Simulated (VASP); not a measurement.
These are LDA (Ceperley-Alder, Perdew-Zunger), VASP's LDA PAW potentials (set 64) (plane waves; VASP) values and carry that method's errors.

A VASP calculation is set up with these files.

File POSCAR:
```
SrTe
1
    0.0000000000     3.2672329875     3.2672329875
    3.2672329875     0.0000000000     3.2672329875
    3.2672329875     3.2672329875     0.0000000000
Sr Te
1 1
Direct
  0.0000000000   0.0000000000   0.0000000000
  0.5000000000   0.5000000000   0.5000000000
```

### INCAR
```
SYSTEM = SrTe
PREC = Accurate
ENCUT = 400
EDIFF = 1E-8
NELM = 100
ALGO = Normal
LREAL = .FALSE.
LASPH = .TRUE.
ISMEAR = 0
SIGMA = 0.01
LMAXMIX = 4
LWAVE = .FALSE.
LCHARG = .FALSE.
LEPSILON = .TRUE.
```

KPOINTS:
```
Automatic
0
gamma
  7 7 7
```

POTCAR, in this order: Sr_sv Te (LDA.64 set). Program: vasp_std.

The run wrote:

File OSZICAR:
```
...
RMM:   1    -0.118382550508E+01   -0.11838E+01   -0.46657E+00  1122   0.435E+00
RMM:   2    -0.125001939443E+01   -0.66194E-01   -0.15898E-01  1060   0.115E+00
RMM:   3    -0.125646503292E+01   -0.64456E-02   -0.33450E-02  1103   0.443E-01
RMM:   4    -0.125764343103E+01   -0.11784E-02   -0.54732E-03  1137   0.170E-01
RMM:   5    -0.125777301565E+01   -0.12958E-03   -0.93780E-04  1162   0.739E-02
RMM:   6    -0.125780191009E+01   -0.28894E-04   -0.43104E-04  1174   0.331E-02
RMM:   7    -0.125780733882E+01   -0.54287E-05   -0.37957E-04  1147   0.163E-02
RMM:   8    -0.125780852243E+01   -0.11836E-05   -0.21981E-04  1168   0.796E-03
RMM:   9    -0.125780888659E+01   -0.36416E-06   -0.13976E-04  1152   0.417E-03
RMM:  10    -0.125780895423E+01   -0.67640E-07   -0.76564E-05  1153   0.214E-03
RMM:  11    -0.125780898594E+01   -0.31705E-07   -0.56711E-05  1087   0.122E-03
RMM:  12    -0.125780899341E+01   -0.74786E-08   -0.22207E-05  1005   0.722E-04
RMM:  13    -0.125780899694E+01   -0.35302E-08   -0.20064E-05   857   0.480E-04
RMM:  14    -0.125780899600E+01    0.94313E-09   -0.64976E-06   808   0.347E-04
RMM:  15    -0.125780899840E+01   -0.24004E-08   -0.75393E-06   754   0.282E-04
RMM:  16    -0.125780899772E+01    0.68091E-09   -0.17626E-06   731   0.247E-04
RMM:  17    -0.125780899318E+01    0.45435E-08   -0.35017E-06   704   0.232E-04
RMM:  18    -0.125780899286E+01    0.31816E-09   -0.40888E-07   678   0.224E-04
RMM:  19    -0.125780899382E+01   -0.95860E-09   -0.14705E-06   652   0.221E-04
RMM:  20    -0.125780899189E+01    0.19309E-08   -0.17821E-07   655   0.220E-04
 Linear response to external field (no local field effect), progress :
  Direction:   3
       N       E                     dE             d eps       ncg     rms          rms(c)
RMM:   1    -0.738045815239E+00   -0.73805E+00   -0.19399E+00  1042   0.439E+00
RMM:   2    -0.779521066489E+00   -0.41475E-01   -0.16344E-01  1013   0.117E+00
RMM:   3    -0.785360736367E+00   -0.58397E-02   -0.30748E-02  1041   0.439E-01
RMM:   4    -0.786766167406E+00   -0.14054E-02   -0.64668E-03  1073   0.185E-01
RMM:   5    -0.787002953810E+00   -0.23679E-03   -0.14780E-03  1099   0.829E-02
RMM:   6    -0.787058462327E+00   -0.55509E-04   -0.42272E-04  1088   0.374E-02
RMM:   7    -0.787069636675E+00   -0.11174E-04   -0.19982E-04  1045   0.182E-02
RMM:   8    -0.787072144285E+00   -0.25076E-05   -0.16488E-04  1035   0.902E-03
RMM:   9    -0.787072688739E+00   -0.54445E-06   -0.50921E-05  1024   0.490E-03
RMM:  10    -0.787072903029E+00   -0.21429E-06   -0.80563E-05  1021   0.271E-03
RMM:  11    -0.787072926984E+00   -0.23955E-07   -0.16830E-06   972   0.173E-03
RMM:  12    -0.787072955105E+00   -0.28121E-07   -0.21289E-05   882   0.114E-03
RMM:  13    -0.787072951886E+00    0.32189E-08   -0.61450E-07   811   0.863E-04
RMM:  14    -0.787072958772E+00   -0.68861E-08   -0.70629E-06   753   0.690E-04
RMM:  15    -0.787072955901E+00    0.28716E-08   -0.25562E-07   707   0.608E-04
RMM:  16    -0.787072957686E+00   -0.17858E-08   -0.28924E-06   686   0.560E-04
RMM:  17    -0.787072956512E+00    0.11748E-08   -0.62695E-07   659   0.539E-04
RMM:  18    -0.787072956779E+00   -0.26716E-09   -0.15208E-06   635   0.531E-04
RMM:  19    -0.787072956592E+00    0.18645E-09   -0.60460E-07   635   0.527E-04
 Linear response to external field, progress :
  Direction:   1
       N       E                     dE             d eps       ncg     rms          rms(c)
RMM:   1    -0.111914809355E+01   -0.11191E+01   -0.40342E+00  2135   0.461E+00
RMM:   2    -0.118566544021E+01   -0.66517E-01   -0.18713E-01  2050   0.125E+00    0.344E+00
RMM:   3    -0.110513957722E+01    0.80526E-01   -0.13572E-01  1754   0.169E+00    0.180E+00
RMM:   4    -0.113433377111E+01   -0.29194E-01   -0.12846E-01  1807   0.167E+00    0.267E-01
RMM:   5    -0.115445823360E+01   -0.20124E-01   -0.15555E-02  2050   0.548E-01    0.833E-02
RMM:   6    -0.115463407623E+01   -0.17584E-03   -0.39132E-03  2198   0.209E-01    0.909E-02
RMM:   7    -0.115484248900E+01   -0.20841E-03   -0.11304E-03  2246   0.841E-02    0.867E-02
RMM:   8    -0.115508619044E+01   -0.24370E-03   -0.10264E-03  2265   0.395E-02    0.754E-02
RMM:   9    -0.115523480714E+01   -0.14862E-03   -0.27184E-04  1968   0.446E-02    0.751E-02
RMM:  10    -0.115524708891E+01   -0.12282E-04   -0.11870E-04  2070   0.178E-02    0.448E-02
RMM:  11    -0.115527816793E+01   -0.31079E-04   -0.97407E-05  2173   0.102E-02    0.253E-02
RMM:  12    -0.115532814852E+01   -0.49981E-04   -0.37306E-05  2046   0.106E-02    0.554E-03
RMM:  13    -0.115531978750E+01    0.83610E-05   -0.49003E-05  2240   0.434E-03    0.173E-03
RMM:  14    -0.115532492065E+01   -0.51332E-05   -0.10913E-05  2361   0.210E-03    0.273E-03
RMM:  15    -0.115532259522E+01    0.23254E-05   -0.19422E-05  2181   0.136E-03    0.109E-03
RMM:  16    -0.115532291944E+01   -0.32422E-06   -0.33007E-06  2238   0.826E-04    0.590E-04
RMM:  17    -0.115532224294E+01    0.67650E-06   -0.91910E-06  2222   0.536E-04    0.427E-04
RMM:  18    -0.115532212889E+01    0.11405E-06   -0.14307E-06  2020   0.432E-04    0.170E-04
RMM:  19    -0.115532205356E+01    0.75327E-07   -0.33673E-06  1766   0.367E-04    0.471E-05
RMM:  20    -0.115532196847E+01    0.85095E-07   -0.32545E-07  1523   0.338E-04    0.252E-05
RMM:  21    -0.115532196855E+01   -0.89519E-10   -0.13730E-06  1409   0.326E-04    0.150E-05
RMM:  22    -0.115532196195E+01    0.66028E-08   -0.16489E-07  1375   0.322E-04    0.348E-06
 Linear response to external field, progress :
  Direction:   2
       N       E                     dE             d eps       ncg     rms          rms(c)
RMM:   1    -0.111869410014E+01   -0.11187E+01   -0.40296E+00  2142   0.462E+00
RMM:   2    -0.118564485531E+01   -0.66951E-01   -0.18711E-01  2060   0.126E+00    0.344E+00
RMM:   3    -0.110517071761E+01    0.80474E-01   -0.13605E-01  1762   0.169E+00    0.180E+00
RMM:   4    -0.113418631138E+01   -0.29016E-01   -0.12697E-01  1812   0.167E+00    0.267E-01
RMM:   5    -0.115450548818E+01   -0.20319E-01   -0.15579E-02  2061   0.550E-01    0.836E-02
RMM:   6    -0.115464892847E+01   -0.14344E-03   -0.39901E-03  2210   0.212E-01    0.906E-02
RMM:   7    -0.115484941851E+01   -0.20049E-03   -0.14946E-03  2254   0.854E-02    0.872E-02
RMM:   8    -0.115511382279E+01   -0.26440E-03   -0.72220E-04  2277   0.400E-02    0.752E-02
RMM:   9    -0.115522870412E+01   -0.11488E-03   -0.36961E-04  1966   0.456E-02    0.792E-02
 Linear response to external field, progress :
  Direction:   3
       N       E                     dE             d eps       ncg     rms          rms(c)
RMM:   1    -0.111877339315E+01   -0.11188E+01   -0.40304E+00  2136   0.462E+00
RMM:   2    -0.118564752079E+01   -0.66874E-01   -0.18715E-01  2057   0.126E+00    0.344E+00
RMM:   3    -0.110517926506E+01    0.80468E-01   -0.13625E-01  1758   0.170E+00    0.180E+00
RMM:   4    -0.113430069758E+01   -0.29121E-01   -0.12818E-01  1810   0.167E+00    0.267E-01
RMM:   5    -0.115451572616E+01   -0.20215E-01   -0.15645E-02  2059   0.551E-01    0.841E-02
RMM:   6    -0.115465597970E+01   -0.14025E-03   -0.39402E-03  2209   0.212E-01    0.910E-02
RMM:   7    -0.115485727493E+01   -0.20130E-03   -0.11661E-03  2259   0.855E-02    0.874E-02
RMM:   8    -0.115510990434E+01   -0.25263E-03   -0.74889E-04  2277   0.401E-02    0.758E-02
```

### OUTCAR
```
------------------------ aborting loop because EDIFF is reached ----------------------------------------

 HEAD OF MICROSCOPIC STATIC DIELECTRIC TENSOR (INDEPENDENT PARTICLE, excluding Hartree and local field effects)
 ------------------------------------------------------
           7.197160     0.000000     0.000000
           0.000000     7.197160     0.000000
           0.000000     0.000000     7.197160
 ------------------------------------------------------

 MACROSCOPIC STATIC DIELECTRIC TENSOR (including local field effects in DFT)
 ------------------------------------------------------
           6.524829    -0.000000    -0.000000
           0.000000     6.524829     0.000000
          -0.000000     0.000000     6.524829
 ------------------------------------------------------

 PIEZOELECTRIC TENSOR (including local field effects)  for field in x, y, z        (e  Angst)
          XX          YY          ZZ          XY          YZ          ZX
  --------------------------------------------------------------------------------
  x     0.00000     0.00000     0.00000     0.00000     0.00000     0.00000
  y     0.00000     0.00000     0.00000     0.00000     0.00000     0.00000
  z     0.00000     0.00000     0.00000     0.00000     0.00000     0.00000

 PIEZOELECTRIC TENSOR (including local field effects)  for field in x, y, z        (C/m^2)
          XX          YY          ZZ          XY          YZ          ZX
  --------------------------------------------------------------------------------
  x     0.00000     0.00000     0.00000     0.00000     0.00000     0.00000
  y     0.00000     0.00000     0.00000     0.00000     0.00000     0.00000
  z     0.00000     0.00000     0.00000     0.00000     0.00000     0.00000

 BORN EFFECTIVE CHARGES (including local field effects) (in |e|, cummulative output)
 ---------------------------------------------------------------------------------
 ion    1
    1     2.40659     0.00000     0.00000
    2     0.00000     2.40659     0.00000
    3     0.00000     0.00000     2.40659
 ion    2
    1    -2.40659     0.00000     0.00000
    2     0.00000    -2.40659     0.00000
    3     0.00000     0.00000    -2.40659
```
(Selected blocks of OUTCAR.)

The dielectric response may not be converged in the k-mesh; for small gaps it tends to come out too large.

The structure comes from a computed database's SrTe entry (Fm-3m); how it stands against other phases isn't given here. It was relaxed first, which changed the volume by -8 %.
